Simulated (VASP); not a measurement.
# RbMnF3 (Pm-3m) in VASP: a series of runs

Runs on RbMnF3. Level: LDA. Tasks: single point, relaxation of cell and atoms.

All numbers are computed with VASP 6.6.1; they aren't measurements. Logs are shortened: lines on timing, memory, paths and dates and some standing lists are left out, and cuts for length are marked.

### Step 1. Starting point

The structure is cubic, space group Pm-3m (No. 221). Conventional cell: a = 3.928 Å, b = 3.928 Å, c = 3.928 Å, α = 90.00°, β = 90.00°, γ = 90.00°. Rb (site symmetry m-3m) has 12 F at 2.78 Å as nearest neighbours. Mn (site symmetry m-3m) has 6 F at 1.96 Å as nearest neighbours. F (site symmetry 4/mmm) is surrounded by 2 Mn at 1.96 Å.

The cell was built by a generator and needn't be a form met in nature.

### Step 2. Single point, LDA

File INCAR:

```
SYSTEM = RbMnF3
PREC     = Accurate       ! precision mode
ENCUT    = 520            ! plane-wave cutoff, eV
EDIFF    = 1E-6           ! SCF threshold, eV
ISMEAR   = -1             ! smearing method
SIGMA    = 0.02           ! smearing width, eV
LREAL    = .False.        ! projectors in reciprocal space
LASPH    = .True.         ! aspherical terms in the spheres
NELM     = 60             ! most SCF steps
ALGO     = Normal         ! electronic algorithm
ISIF     = 2              ! what is computed and relaxed
LWAVE    = .False.        ! write WAVECAR
LCHARG   = .False.        ! write CHGCAR
GGA      = CA             ! functional
NBANDS   = 30             ! bands
```

File KPOINTS:

```
regular mesh
0
Gamma
  6 6 6
  0 0 0
```

File POSCAR:

```
RbMnF3
1.0
    3.9280798647      0.0000000000      0.0000000000
    0.0000000000      3.9280798647      0.0000000000
    0.0000000000      0.0000000000      3.9280798647
Rb Mn F
1 1 3
Direct
    0.0000000000      0.0000000000      0.0000000000
    0.5000000000      0.5000000000      0.5000000000
    0.5000000000      0.5000000000      0.0000000000
    0.5000000000      0.0000000000      0.5000000000
    0.0000000000      0.5000000000      0.5000000000
```

Potentials or basis: VASP PAW LDA potentials, release 64 (Rb_sv, Mn_pv, F).

On the command line:

```bash
$ cat potpaw_LDA.64/Rb_sv/POTCAR potpaw_LDA.64/Mn_pv/POTCAR potpaw_LDA.64/F/POTCAR > POTCAR
$ mpirun -np 1 vasp_std > vasp.out
```

OUTCAR:

```text
SYSTEM = RbMnF3
   PREC = Accurate
   ENCUT = 520
   EDIFF = 1E-6
   ISMEAR = -1
   LREAL = .False.
   LASPH = .True.
   NELM = 60
   ISIF = 2
   GGA = CA

 ion  position               nearest neighbor table
   1  0.000  0.000  0.000-   3 2.78   4 2.78   5 2.78   4 2.78   5 2.78   3 2.78   5 2.78   5 2.78
                             3 2.78   4 2.78   4 2.78   3 2.78   2 3.40   2 3.40   2 3.40   2 3.40
   2  0.500  0.500  0.500-   3 1.96   4 1.96   5 1.96   3 1.96   4 1.96   5 1.96   1 3.40   1 3.40
                             1 3.40   1 3.40   1 3.40   1 3.40   1 3.40   1 3.40
   3  0.500  0.500  0.000-   2 1.96   2 1.96   1 2.78   1 2.78   1 2.78   1 2.78
   4  0.500  0.000  0.500-   2 1.96   2 1.96   1 2.78   1 2.78   1 2.78   1 2.78
   5  0.000  0.500  0.500-   2 1.96   2 1.96   1 2.78   1 2.78   1 2.78   1 2.78

  LATTYP: Found a simple cubic cell.
 ALAT       =     3.9280798647

  Lattice vectors:

 A1 = (   3.9280798647,   0.0000000000,   0.0000000000)
 A2 = (   0.0000000000,   3.9280798647,   0.0000000000)
 A3 = (   0.0000000000,   0.0000000000,   3.9280798647)

Analysis of symmetry for initial positions (statically):
=====================================================================
 Subroutine PRICEL returns:
 Original cell was already a primitive cell.

 Routine SETGRP: Setting up the symmetry group for a
 simple cubic supercell.

 Subroutine GETGRP returns: Found 48 space group operations
 (whereof 48 operations were pure point group operations)
 out of a pool of 48 trial point group operations.

The static configuration has the point symmetry O_h .

Analysis of symmetry for dynamics (positions and initial velocities):
=====================================================================
 Subroutine PRICEL returns:
 Original cell was already a primitive cell.

 Routine SETGRP: Setting up the symmetry group for a
 simple cubic supercell.

 Subroutine GETGRP returns: Found 48 space group operations
 (whereof 48 operations were pure point group operations)
 out of a pool of 48 trial point group operations.

The dynamic configuration has the point symmetry O_h .

 Subroutine INISYM returns: Found 48 space group operations
 (whereof 48 operations are pure point group operations),
 and found     1 'primitive' translations

----------------------------------------------------------------------------------------

                                     Primitive cell

  volume of cell :      60.6095

  direct lattice vectors                    reciprocal lattice vectors
     3.928079865  0.000000000  0.000000000     0.254577309  0.000000000  0.000000000
     0.000000000  3.928079865  0.000000000     0.000000000  0.254577309  0.000000000
     0.000000000  0.000000000  3.928079865     0.000000000  0.000000000  0.254577309

  length of vectors
     3.928079865  3.928079865  3.928079865     0.254577309  0.254577309  0.254577309

  position of ions in fractional coordinates (direct lattice)
     0.000000000  0.000000000  0.000000000
     0.500000000  0.500000000  0.500000000
     0.500000000  0.500000000  0.000000000
     0.500000000  0.000000000  0.500000000
     0.000000000  0.500000000  0.500000000

  ion indices of the primitive-cell ions
   primitive index   ion index
                 1           1
                 2           2
                 3           3
                 4           4
                 5           5

----------------------------------------------------------------------------------------

 KPOINTS: regular mesh

Automatic generation of k-mesh.
 Grid dimensions read from file:
 generate k-points for:    6    6    6

 Generating k-lattice:

  Cartesian coordinates                     Fractional coordinates (reciprocal lattice)
     0.042429551  0.000000000  0.000000000     0.166666667  0.000000000  0.000000000
     0.000000000  0.042429551  0.000000000     0.000000000  0.166666667  0.000000000
     0.000000000  0.000000000  0.042429551     0.000000000  0.000000000  0.166666667

  Length of vectors
     0.042429551  0.042429551  0.042429551

  Shift w.r.t. Gamma in fractional coordinates (k-lattice)
     0.000000000  0.000000000  0.000000000

 Subroutine IBZKPT returns following result:
 ===========================================

 Found     20 irreducible k-points:

 Following reciprocal coordinates:
            Coordinates               Weight
  0.000000  0.000000  0.000000      1.000000
  0.166667  0.000000  0.000000      6.000000
  0.333333  0.000000  0.000000      6.000000
  0.500000  0.000000  0.000000      3.000000
  0.166667  0.166667  0.000000     12.000000
  0.333333  0.166667  0.000000     24.000000
[... 12 lines left out ...]
  0.500000  0.500000  0.333333      6.000000
  0.500000  0.500000  0.500000      1.000000
   k-points           NKPTS =     20   k-points in BZ     NKDIM =     20   number of bands    NBANDS=     30
   number of dos      NEDOS =    301   number of ions     NIONS =      5
   total plane-waves  NPLWV =  27000
   dimension x,y,z NGX =    30 NGY =   30 NGZ =   30
   dimension x,y,z NGXF=    60 NGYF=   60 NGZF=   60
   ions per type =               1   1   3
   NGX,Y,Z   is equivalent  to a cutoff of  12.70, 12.70, 12.70 a.u.
   NGXF,Y,Z  is equivalent  to a cutoff of  25.39, 25.39, 25.39 a.u.
 SYSTEM =  RbMnF3
   PREC   = accura    normal or accurate (medium, high low for compatibility)
   ISTART =      0    job   : 0-new  1-cont  2-samecut
   ICHARG =      2    charge: 1-file 2-atom 10-const
   ISPIN  =      1    spin polarized calculation?
   LNONCOLLINEAR =      F non collinear calculations
   LSORBIT =      F    spin-orbit coupling
   LASPH  =      T    aspherical Exc in radial PAW
   ENCUT  =  520.0 eV  38.22 Ry    6.18 a.u.   7.30  7.30  7.30*2*pi/ulx,y,z
   NELM   =     60;   NELMIN=  2; NELMDL= -5     # of ELM steps
   EDIFF  = 0.1E-05   stopping-criterion for ELM
   LREAL  =      F    real-space projection
   EDIFFG = 0.1E-04   stopping-criterion for IOM
   NSW    =      0    number of steps for IOM
   IBRION =     -1    ionic relax: 0-MD 1-quasi-New 2-CG
   NFREE  =      0    steps in history (QN), initial steepest desc. (CG)
   ISIF   =      2    stress and relaxation
   ISYM   =      2    0-nonsym 1-usesym 2-fastsym
   POTIM  = 0.5000    time-step for ionic-motion
   TEBEG  =    0.0;   TEEND  =   0.0 temperature during run
   PSTRESS=    0.0 pullay stress
   NELECT =      43.0000    total number of electrons
   NUPDOWN=      -1.0000    fix difference up-down
   EMIN   =  10.00;   EMAX   =-10.00  energy-range for DOS
   EFERMI =   0.00;   METHOD = LEGACY
   ISMEAR =    -1;   SIGMA  =   0.02  broadening in eV -4-tet -1-fermi 0-gaus
   EFERMI_NEDOS =   21; number of points for ismear=-14 and -15
   IALGO  =     38    algorithm
   IMIX   =      4    mixing-type and parameters
     AMIX     =   0.40;   BMIX     =  1.00
     AMIX_MAG =   1.60;   BMIX_MAG =  1.00
  volume/ion in A,a.u.               =      12.12        81.80
  Fermi-wavevector in a.u.,A,eV,Ry     =   1.460105  2.759198 29.006340  2.131906
  Thomas-Fermi vector in A             =   2.576593
   LORBIT       =      0    0 simple, 1 ext, 2 COOP (PROOUT), +10 PAW based schemes
   GGA     = CA    functional components
   LHFCALC =     F    Hartree Fock is set to
   AEXX    =    0.0000 exact exchange contribution
   IVDW    =     0    specifies the selected vdW correction
   LEPSILON=     F    determine dielectric tensor
   LRPA    =     F    only Hartree local field effects (RPA)
 non-spin polarized calculation
  energy-cutoff  :      520.00
  volume of cell :       60.61
 maximum number of plane-waves:      1654
 NGX is ok and might be reduce to    30
   NGX = 15   NGY = 15   NGZ = 15

 number of electron      42.9999964 magnetization

 Free energy of the ion-electron system (eV)
  ---------------------------------------------------
  ext. energy  EPLUGINS =         0.00000000
  ---------------------------------------------------
  free energy    TOTEN  =       -28.50396290 eV

  energy without entropy =      -28.49343619  energy(sigma->0) =      -28.49869955

 E-fermi :   4.7622     XC(G=0): -11.4803

 val. band max:        4.7577921752   @ k =   0.3333   0.3333   0.1667
 cond. band min:       4.7667301831   @ k =   0.5000   0.3333   0.3333
 fundamental gap:      0.0089380079
 Fermi energy:         4.7622371987

 k-point     1 :       0.0000    0.0000    0.0000
  band No.  band energies     occupation
      1     -43.0686      2.00000
      2     -43.0686      2.00000
      3     -43.0686      2.00000
      4     -22.4625      2.00000
      5     -20.4684      2.00000
      6     -20.2061      2.00000
[... 22 lines left out ...]
     29      12.9509      0.00000
     30      12.9509      0.00000

 k-point     2 :       0.1667    0.0000    0.0000
  band No.  band energies     occupation
      1     -43.0713      2.00000
      2     -43.0686      2.00000
      3     -43.0685      2.00000
      4     -22.3996      2.00000
      5     -20.5013      2.00000
      6     -20.2060      2.00000
[... 22 lines left out ...]
     29      12.9191      0.00000
     30      12.9603      0.00000

 k-point     3 :       0.3333    0.0000    0.0000
  band No.  band energies     occupation
      1     -43.0766      2.00000
      2     -43.0684      2.00000
      3     -43.0684      2.00000
      4     -22.2579      2.00000
      5     -20.6289      2.00000
      6     -20.1974      2.00000
[... 22 lines left out ...]
     29      12.8432      0.00000
     30      12.9800      0.00000

 k-point     4 :       0.5000    0.0000    0.0000
  band No.  band energies     occupation
      1     -43.0793      2.00000
      2     -43.0683      2.00000
      3     -43.0683      2.00000
      4     -22.1756      2.00000
      5     -20.7148      2.00000
      6     -20.1948      2.00000
[... 22 lines left out ...]
     29      12.7987      0.00000
     30      12.9905      0.00000

 k-point     5 :       0.1667    0.1667    0.0000
  band No.  band energies     occupation
      1     -43.0712      2.00000
      2     -43.0712      2.00000
      3     -43.0685      2.00000
      4     -22.3425      2.00000
      5     -20.5101      2.00000
      6     -20.2215      2.00000
[... 22 lines left out ...]
     29      12.8401      0.00000
     30      13.0883      0.00000
[... 394 lines left out ...]
     29      13.0355      0.00000
     30      13.7343      0.00000

 k-point    18 :       0.5000    0.3333    0.3333
  band No.  band energies     occupation
      1     -43.0787      2.00000
      2     -43.0760      2.00000
      3     -43.0760      2.00000
      4     -22.0198      2.00000
      5     -20.3623      2.00000
      6     -20.2397      2.00000
[... 22 lines left out ...]
     29      13.5796      0.00000
     30      15.2651      0.00000

 k-point    19 :       0.5000    0.5000    0.3333
  band No.  band energies     occupation
      1     -43.0787      2.00000
      2     -43.0787      2.00000
      3     -43.0759      2.00000
      4     -22.0013      2.00000
      5     -20.2886      2.00000
      6     -20.2443      2.00000
[... 22 lines left out ...]
     29      15.0569      0.00000
     30      15.1014      0.00000

 k-point    20 :       0.5000    0.5000    0.5000
  band No.  band energies     occupation
      1     -43.0786      2.00000
      2     -43.0786      2.00000
      3     -43.0786      2.00000
      4     -21.9892      2.00000
      5     -20.2377      2.00000
      6     -20.2377      2.00000
[... 22 lines left out ...]
     29      15.0122      0.00000
     30      15.1942      0.00000

------------------------ aborting loop because EDIFF is reached ----------------------------------------

  FORCE on cell =-STRESS in cart. coord.  units (eV):
  Direction    XX          YY          ZZ          XY          YZ          ZX
  --------------------------------------------------------------------------------------
  -------------------------------------------------------------------------------------
  Total        0.2230246      0.2230246      0.2230246      0.0000000      0.0000000      0.0000000
  in kB        5.8955231      5.8955231      5.8955231      0.0000000      0.0000000      0.0000000
  external PRESSURE =       5.8955231 kB  Pullay stress =       0.0000000 kB

 VOLUME and BASIS-vectors are now :
 -----------------------------------------------------------------------------
  energy-cutoff  :      520.00
  volume of cell :       60.61
      direct lattice vectors                 reciprocal lattice vectors
     3.928079865  0.000000000  0.000000000     0.254577309  0.000000000  0.000000000
     0.000000000  3.928079865  0.000000000     0.000000000  0.254577309  0.000000000
     0.000000000  0.000000000  3.928079865     0.000000000  0.000000000  0.254577309

 POSITION                                       TOTAL-FORCE (eV/Angst)
 -----------------------------------------------------------------------------------
      0.00000      0.00000      0.00000         0.000000      0.000000      0.000000
      1.96404      1.96404      1.96404         0.000000      0.000000      0.000000
      1.96404      1.96404      0.00000         0.000000      0.000000      0.000000
      1.96404      0.00000      1.96404         0.000000      0.000000      0.000000
      0.00000      1.96404      1.96404         0.000000      0.000000      0.000000
 -----------------------------------------------------------------------------------
    total drift:                                0.000000      0.000000     -0.000000

  FREE ENERGIE OF THE ION-ELECTRON SYSTEM (eV)
  ---------------------------------------------------
  free  energy   TOTEN  =       -28.5039629015 eV

  energy  without entropy=      -28.4934361888  energy(sigma->0) =      -28.49869955
```

Run time: 18 s. Hardware: 1 thread of AMD EPYC 9R45 (Zen 5), shared host; peak memory 0.14 GiB.

What came out:

```
Free energy            : -28.5040 eV
Pressure               : 0.6 GPa
Band gap on the k mesh : none (metal or under the smearing width)
```

Levels at points of the mesh, in eV from the Fermi level:
| k point | band 18 | band 19 | band 20 | band 21 | band 22 | band 23 | band 24 | band 25 | band 26 | band 27 |
| --- | --- | --- | --- | --- | --- | --- | --- | --- | --- | --- |
| (0.00, 0.00, 0.00) | -5.86 | -5.86 | -1.00 | -1.00 | -1.00 | -0.10 | -0.10 | 2.57 | 4.36 | 4.36 |
| (0.50, 0.00, 0.00) | -6.35 | -6.35 | -0.93 | -0.19 | -0.19 | -0.09 | 1.04 | 5.13 | 5.63 | 6.61 |
| (0.50, 0.50, 0.00) | -6.19 | -5.74 | -0.19 | -0.19 | 0.26 | 0.36 | 2.22 | 5.82 | 6.66 | 8.64 |
| (0.50, 0.50, 0.50) | -5.72 | -5.72 | 0.28 | 0.28 | 0.28 | 2.22 | 2.22 | 5.09 | 5.09 | 5.09 |

Caveat: an odd number of electrons without spin polarisation forces a metal; a magnetic or distorted state may lie lower; the run has no spin polarisation; semilocal functionals often make such compounds metallic where correlation or magnetic order opens a gap, which also shifts bond lengths. With open d or f shells a metallic result of LDA can be an artefact of self-interaction; +U or a hybrid may open a gap.

### Step 3. Relaxation of cell and atoms, LDA

This run uses another cell than the first one, of 15.00 Å³/atom, 1.238 times its volume.

File INCAR:

```
SYSTEM = RbMnF3
ALGO = Normal ; EDIFF = 1E-6
EDIFFG = -0.01 ; ENCUT = 600
GGA = CA ; IBRION = 2
ISIF = 3 ; ISMEAR = -1
LASPH = .TRUE. ; LCHARG = .FALSE.
LREAL = .FALSE. ; LWAVE = .FALSE.
NELM = 100 ; NSW = 100
PREC = Accurate ; SIGMA = 0.02
```

File KPOINTS:

```
k-points
0
G
  6 6 6
  0 0 0
```

Changes to POSCAR since step 2:

```diff
@@ -2,5 +2,5 @@
 1.0
-    3.9280798647      0.0000000000      0.0000000000
-    0.0000000000      3.9280798647      0.0000000000
-    0.0000000000      0.0000000000      3.9280798647
+    4.2174000000      0.0000000000      0.0000000000
+    0.0000000000      4.2174000000      0.0000000000
+    0.0000000000      0.0000000000      4.2174000000
 Rb Mn F
```

Potentials or basis: VASP PAW LDA potentials, release 64 (Rb_sv, Mn_pv, F).

On the command line:

```bash
$ cat potpaw_LDA.64/Rb_sv/POTCAR potpaw_LDA.64/Mn_pv/POTCAR potpaw_LDA.64/F/POTCAR > POTCAR
$ mpirun -np 1 vasp_std > vasp.out
```

It took 56 s on 1 thread of AMD EPYC 9R45 (Zen 5), shared host; peak memory 0.18 GiB.

Results (log left out):

```yaml
Free_energy: -28.5530 eV
Relaxed_volume: 12.16 Å³/atom
Relaxed_cell: a = 3.932 Å, b = 3.932 Å, c = 3.932 Å, α = 90.00°, β = 90.00°, γ = 90.00°
Space_group_after_relaxing_to_0.05_Å: Pm-3m (No. 221)
Energy_gained_by_relaxing: 155.9 meV/atom
Ionic_steps: 3
Pressure_after_relaxing: 0.1 GPa
Band_gap_on_the_k_mesh: none (metal or under the smearing width)
```

The path:
```tsv
step	energy change (eV)	largest force (eV/Å)	pressure (GPa)	volume (Å³)
1	0.0000	0.0000	-14.19	75.01
2	-0.7769	0.0000	-1.35	61.49
3	-0.7797	0.0000	0.07	60.78
```

Final structure:
```
Rb Mn F
1.0
     3.93168    0.00000    0.00000
     0.00000    3.93168    0.00000
     0.00000    0.00000    3.93168
Rb Mn F
1 1 3
Direct
  0.00000 0.00000 0.00000
  0.50000 0.50000 0.50000
  0.50000 0.50000 0.00000
  0.50000 0.00000 0.50000
  0.00000 0.50000 0.50000
```

Levels at points of the mesh, in eV from the Fermi level:
```
           k point  band 19  band 20  band 21  band 22  band 23  band 24  band 25
(0.00, 0.00, 0.00)    -5.86    -0.99    -0.99    -0.99    -0.10    -0.10     2.56
(0.50, 0.00, 0.00)    -6.34    -0.92    -0.19    -0.19    -0.09     1.03     5.13
(0.50, 0.50, 0.00)    -5.73    -0.19    -0.19     0.26     0.35     2.21     5.81
(0.50, 0.50, 0.50)    -5.71     0.28     0.28     0.28     2.21     2.21     5.09
```

Caveat: the volume moved by over 15 % at a fixed basis, so the end points are rough; an odd number of electrons without spin polarisation forces a metal; a magnetic or distorted state may lie lower; the run has no spin polarisation; semilocal functionals often make such compounds metallic where correlation or magnetic order opens a gap, which also shifts bond lengths.
